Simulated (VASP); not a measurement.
All values below come from PBE GGA, VASP's PBE PAW potentials (set 64) (plane waves; VASP).

A VASP calculation is set up with these files.

INCAR:
```
SYSTEM = Ga35N35O
PREC = Normal
ENCUT = 400
EDIFF = 1E-5
NELM = 100
ALGO = Fast
LREAL = Auto
LASPH = .TRUE.
ISMEAR = 0
SIGMA = 0.05
GGA = PE
LMAXMIX = 4
LWAVE = .TRUE.
LCHARG = .FALSE.
NELMIN = 4
ISYM = 0
ISPIN = 2
NUPDOWN = 2
MAGMOM = 71*0.0282
LORBIT = 10
IBRION = 2
ISIF = 2
NSW = 70
EDIFFG = -0.03
```

File KPOINTS:
```
Automatic mesh
0
gamma
1 1 1
```

File POSCAR:
```
Ga35N35O
1
    4.8683178924    -8.4321738171     0.0000000000
    4.8683178924     8.4321738171     0.0000000000
    0.0000000000     0.0000000000    10.5562839808
Ga N O
35 35 1
Direct
  0.2232980000   0.1178400000   0.2535570000
  0.1111110000   0.2222220000   0.0000000000
  0.2236670000   0.1151180000   0.7511530000
  0.1116110000   0.2201780000   0.5045650000
  0.2222220000   0.4444440000   0.2500000000
  0.1111110000   0.5555560000   0.0000000000
  0.2222220000   0.4444440000   0.7500000000
  0.1111110000   0.5555560000   0.5000000000
  0.2222220000   0.7777780000   0.2500000000
  0.1111110000   0.8888890000   0.0000000000
  0.2222220000   0.7777780000   0.7500000000
  0.1111110000   0.8888890000   0.5000000000
  0.5541090000   0.1085110000   0.2531100000
  0.4444440000   0.2222220000   0.0000000000
  0.5548390000   0.1116940000   0.7530730000
  0.5564580000   0.4490470000   0.2480600000
  0.4444440000   0.5555560000   0.0000000000
  0.5604160000   0.4461210000   0.7515110000
  0.4480330000   0.5619390000   0.4961040000
  0.5555560000   0.7777780000   0.2500000000
  0.4444440000   0.8888890000   0.0000000000
  0.5555560000   0.7777780000   0.7500000000
  0.4444440000   0.8888890000   0.5000000000
  0.8888890000   0.1111110000   0.2500000000
  0.7777780000   0.2222220000   0.0000000000
  0.8888890000   0.1111110000   0.7500000000
  0.7766620000   0.2240030000   0.5041540000
  0.8888890000   0.4444440000   0.2500000000
  0.7777780000   0.5555560000   0.0000000000
  0.8888890000   0.4444440000   0.7500000000
  0.7779330000   0.5581640000   0.5035010000
  0.8888890000   0.7777780000   0.2500000000
  0.7777780000   0.8888890000   0.0000000000
  0.8888890000   0.7777780000   0.7500000000
  0.7777780000   0.8888890000   0.5000000000
  0.2220850000   0.1097950000   0.4387180000
  0.1111110000   0.2222220000   0.1885000000
  0.2222220000   0.1111110000   0.9385000000
  0.1111110000   0.2222220000   0.6885000000
  0.2222220000   0.4444440000   0.4385000000
  0.1111110000   0.5555560000   0.1885000000
  0.2222220000   0.4444440000   0.9385000000
  0.1111110000   0.5555560000   0.6885000000
  0.2222220000   0.7777780000   0.4385000000
  0.1111110000   0.8888890000   0.1885000000
  0.2222220000   0.7777780000   0.9385000000
  0.1111110000   0.8888890000   0.6885000000
  0.5576730000   0.1158910000   0.4420290000
  0.4444440000   0.2222220000   0.1885000000
  0.5555560000   0.1111110000   0.9385000000
  0.4403650000   0.2195880000   0.6891000000
  0.4444440000   0.5555560000   0.1885000000
  0.5555560000   0.4444440000   0.9385000000
  0.4444440000   0.5555560000   0.6885000000
  0.5555560000   0.7777780000   0.4385000000
  0.4444440000   0.8888890000   0.1885000000
  0.5555560000   0.7777780000   0.9385000000
  0.4444440000   0.8888890000   0.6885000000
  0.8888890000   0.1111110000   0.4385000000
  0.7777780000   0.2222220000   0.1885000000
  0.8888890000   0.1111110000   0.9385000000
  0.7777780000   0.2222220000   0.6885000000
  0.8888890000   0.4444440000   0.4385000000
  0.7777780000   0.5555560000   0.1885000000
  0.8888890000   0.4444440000   0.9385000000
  0.7777780000   0.5555560000   0.6885000000
  0.8888890000   0.7777780000   0.4385000000
  0.7777780000   0.8888890000   0.1885000000
  0.8888890000   0.7777780000   0.9385000000
  0.7777780000   0.8888890000   0.6885000000
  0.5585590000   0.4474720000   0.4432890000
```

POTCAR, in this order: Ga N O (PBE.64 set). Program: vasp_gam.

The supercell is sampled at Γ alone, which is coarse: total energies, pressure and levels can be off, energies of defects by several tenths of an eV.

### Question
What does the run give for the energy per atom (σ→0)?

### Answer

```
Property                       Result
---------------------  --------------
energy per atom (σ→0)  -5.978 eV/atom
```

File OSZICAR:
```
...
RMM:   5    -0.424451570305E+03    0.69718E-05   -0.43518E-05   558   0.140E-02
  18 F= -.42445157E+03 E0= -.42445157E+03  d E =-.212782E-03  mag=     2.0000
       N       E                     dE             d eps       ncg     rms          rms(c)
DAV:   1    -0.424451594322E+03   -0.17045E-04   -0.14389E-02   768   0.303E-01    0.297E-02
RMM:   2    -0.424451612942E+03   -0.18620E-04   -0.26897E-04   720   0.368E-02    0.128E-02
RMM:   3    -0.424451620491E+03   -0.75499E-05   -0.39940E-05   544   0.146E-02    0.120E-02
RMM:   4    -0.424451620094E+03    0.39785E-06   -0.68652E-06   425   0.564E-03
  19 F= -.42445162E+03 E0= -.42445162E+03  d E =-.262570E-03  mag=     2.0000
```

The cell is a supercell with a defect, built from GaN (wurtzite): O_N-vac_Ga, neutral. NUPDOWN holds its total moment at 2 μB, so the moment in the log is an input, not a result.
